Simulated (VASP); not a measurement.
# Pd in VASP: electric field gradients with PBE

Aim: the electric field gradients of Pd with PBE.

Program: VASP 6.6.1. These are calculated values, not measurements. Logs are shortened: lines on timing, memory, paths and dates and some standing lists are left out, and cuts for length are marked.

**1. The cell of the first run**

The cell holds a slab with vacuum, 5 atoms: a = 2.753 Å, b = 2.753 Å, c = 22.990 Å, α = 90.00°, β = 90.00°, γ = 60.00°.

**2. Electric field gradients, PBE**

File INCAR:

```
ALGO = Normal
EDIFF = 1E-8
ENCUT = 520
GGA = PE
ISIF = 2
ISMEAR = -1
LASPH = T
LCHARG = F
LEFG = T
LREAL = F
LWAVE = F
NBANDS = 33
NELM = 80
PREC = Accurate
SIGMA = 0.05
```

File KPOINTS:

```
k-points
0
Gamma
  30 30 1
```

File POSCAR:

```
Pd
1.0
    2.7527666992      0.0000000000      0.0000000000
    1.3763833496      2.3839658922      0.0000000000
    0.0000000000      0.0000000000     22.9904983918
Pd
5
Direct
    0.0000000000      0.0000000000      0.6980982734
    0.6666666667      0.6666666667      0.5977631960
    0.3333333333      0.3333333333      0.5000000000
    0.0000000000      0.0000000000      0.4022368040
    0.6666666667      0.6666666667      0.3019017266
```

Potentials or basis: VASP PAW PBE potentials, release 64 (Pd).

Launch:

```sh
> cat potpaw_PBE.64/Pd/POTCAR > POTCAR
> mpirun -np 1 vasp_std > vasp.out
```

OUTCAR:

```text
EDIFF = 1E-8
   ENCUT = 520
   GGA = PE
   ISIF = 2
   ISMEAR = -1
   LASPH = T
   LREAL = F
   NELM = 80
   PREC = Accurate

 ion  position               nearest neighbor table
   1  0.000  0.000  0.698-   2 2.80   2 2.80   2 2.80
   2  0.667  0.667  0.598-   3 2.75   3 2.75   3 2.75   1 2.80   1 2.80   1 2.80
   3  0.333  0.333  0.500-   4 2.75   2 2.75   2 2.75   4 2.75   4 2.75   2 2.75
   4  0.000  0.000  0.402-   3 2.75   3 2.75   3 2.75   5 2.80   5 2.80   5 2.80
   5  0.667  0.667  0.302-   4 2.80   4 2.80   4 2.80

  LATTYP: Found a hexagonal cell.
 ALAT       =     2.7527666992
 C/A-ratio  =     8.3517787390

  Lattice vectors:

 A1 = (  -1.3763833496,  -2.3839658922,   0.0000000000)
 A2 = (   2.7527666992,   0.0000000000,   0.0000000000)
 A3 = (   0.0000000000,   0.0000000000,  22.9904983918)

Analysis of symmetry for initial positions (statically):
=====================================================================
 Subroutine PRICEL returns:
 Original cell was already a primitive cell.

 Routine SETGRP: Setting up the symmetry group for a
 hexagonal supercell.

 Subroutine GETGRP returns: Found 12 space group operations
 (whereof  6 operations were pure point group operations)
 out of a pool of 24 trial point group operations.

The static configuration has the point symmetry C_3v.
 The point group associated with its full space group is D_3d.

Analysis of symmetry for dynamics (positions and initial velocities):
=====================================================================
 Subroutine PRICEL returns:
 Original cell was already a primitive cell.

 Routine SETGRP: Setting up the symmetry group for a
 hexagonal supercell.

 Subroutine GETGRP returns: Found 12 space group operations
 (whereof  6 operations were pure point group operations)
 out of a pool of 24 trial point group operations.

The dynamic configuration has the point symmetry C_3v.
 The point group associated with its full space group is D_3d.

 Subroutine INISYM returns: Found 12 space group operations
 (whereof  6 operations are pure point group operations),
 and found     1 'primitive' translations

[... 147 lines left out ...]
 E-fermi :   2.0938     XC(G=0):  -7.2231

 val. band max:        2.0937525355   @ k =   0.3000   0.0000   0.0000
 cond. band min:       2.0958310140   @ k =   0.5000   0.0000   0.0000
 fundamental gap:      0.0020784785
 Fermi energy:         2.0938453410

 k-point     1 :       0.0000    0.0000    0.0000
  band No.  band energies     occupation
      1      -4.6658      2.00000
      2      -3.8046      2.00000
      3      -3.1682      2.00000
      4      -2.8583      2.00000
      5      -2.7716      2.00000
      6      -0.7931      2.00000
[... 853 lines left out ...]
     32       9.0958      0.00000
     33       9.9012      0.00000

 [... further k-points ...]

------------------------ aborting loop because EDIFF is reached ----------------------------------------

  FORCE on cell =-STRESS in cart. coord.  units (eV):
  Direction    XX          YY          ZZ          XY          YZ          ZX
  --------------------------------------------------------------------------------------
  -------------------------------------------------------------------------------------
  Total        0.1699439      0.1699439      0.9774217      0.0000000     -0.0000000      0.0000000
  in kB        1.8046720      1.8046720     10.3794592      0.0000000     -0.0000000      0.0000000
  external PRESSURE =       4.6629344 kB  Pullay stress =       0.0000000 kB

 VOLUME and BASIS-vectors are now :
 -----------------------------------------------------------------------------
  energy-cutoff  :      520.00
  volume of cell :      150.88
      direct lattice vectors                 reciprocal lattice vectors
     2.752766699  0.000000000  0.000000000     0.363270887 -0.209734544  0.000000000
     1.376383350  2.383965892  0.000000000     0.000000000  0.419469089  0.000000000
     0.000000000  0.000000000 22.990498392     0.000000000  0.000000000  0.043496230

 POSITION                                       TOTAL-FORCE (eV/Angst)
 -----------------------------------------------------------------------------------
      0.00000      0.00000     16.04963         0.000000      0.000000     -0.000791
      2.75277      1.58931     13.74287        -0.000000     -0.000000      0.226708
      1.37638      0.79466     11.49525         0.000000      0.000000      0.000000
      0.00000      0.00000      9.24762         0.000000     -0.000000     -0.226708
      2.75277      1.58931      6.94087        -0.000000     -0.000000      0.000791
 -----------------------------------------------------------------------------------
    total drift:                                0.000000      0.000000     -0.000035

  FREE ENERGIE OF THE ION-ELECTRON SYSTEM (eV)
  ---------------------------------------------------
  free  energy   TOTEN  =       -25.0324329510 eV

  energy  without entropy=      -24.9320037044  energy(sigma->0) =      -24.98221833

 Electric field gradients (V/A^2)
---------------------------------------------------------------------
 ion       V_xx      V_yy      V_zz      V_xy      V_xz      V_yz
---------------------------------------------------------------------
   1      14.470    14.469   -28.940     0.001     0.000     0.000
   2       2.914     2.915    -5.829    -0.001    -0.000    -0.000
   3       1.571     1.572    -3.143    -0.001     0.000     0.000
   4       2.914     2.913    -5.827     0.001    -0.000    -0.000
   5      14.470    14.471   -28.941    -0.001     0.000     0.000
---------------------------------------------------------------------

 Electric field gradients after diagonalization (V/A^2)
 (convention: |V_zz| > |V_xx| > |V_yy|)
----------------------------------------------------------------------
 ion       V_xx      V_yy      V_zz     asymmetry (V_yy - V_xx)/ V_zz
----------------------------------------------------------------------
   1      14.471    14.469   -28.940       0.000
   2       2.916     2.913    -5.829       0.001
   3       1.573     1.570    -3.143       0.001
   4       2.914     2.913    -5.827       0.000
   5      14.472    14.469   -28.941       0.000
----------------------------------------------------------------------

           NMR quadrupolar parameters

 Cq : quadrupolar parameter    Cq=e*Q*V_zz/h
 eta: asymmetry parameters     (V_yy - V_xx)/ V_zz
 Q  : nuclear electric quadrupole moment in mb (millibarn)
----------------------------------------------------------------------
 ion       Cq(MHz)       eta       Q (mb)
----------------------------------------------------------------------
   1      -0.070       0.000       1.000
   2      -0.014       0.001       1.000
   3      -0.008       0.001       1.000
   4      -0.014       0.000       1.000
   5      -0.070       0.000       1.000
----------------------------------------------------------------------
```

Wall time 8.4 min (1 thread of Intel Xeon Platinum 8375C at 2.90GHz (Ice Lake), shared host); peak memory 0.48 GiB.

What came out:

| Item | Value |
| --- | --- |
| Free energy | -25.0324 eV |
| Largest force | 0.227 eV/Å |
| Band gap on the k mesh | zero (bands 25 and 26 overlap by 1.02 eV) |
| Largest electric field gradient by atom | Pd -28.9, -5.8, -3.1 (each value once) V/Å² |

Forces on the atoms (eV/Å):
```
Pd   0.000  0.000 -0.001
Pd   0.000  0.000  0.227
Pd   0.000  0.000  0.000
Pd   0.000  0.000 -0.227
Pd   0.000  0.000  0.001
```

Electric field gradients, principal values (V/Å²):
| atom | least | middle | greatest (by size) |
| --- | --- | --- | --- |
| 1 Pd | 14.469 | 14.471 | -28.940 |
| 2 Pd | 2.913 | 2.916 | -5.829 |
| 3 Pd | 1.570 | 1.573 | -3.143 |
| 4 Pd | 2.913 | 2.914 | -5.827 |
| 5 Pd | 14.469 | 14.472 | -28.941 |

Caveat: there is no dipole correction, which matters where the two faces differ; without QUAD_EFG the Cq values of the log hold for a quadrupole moment of 1 mb, not for the nuclei.
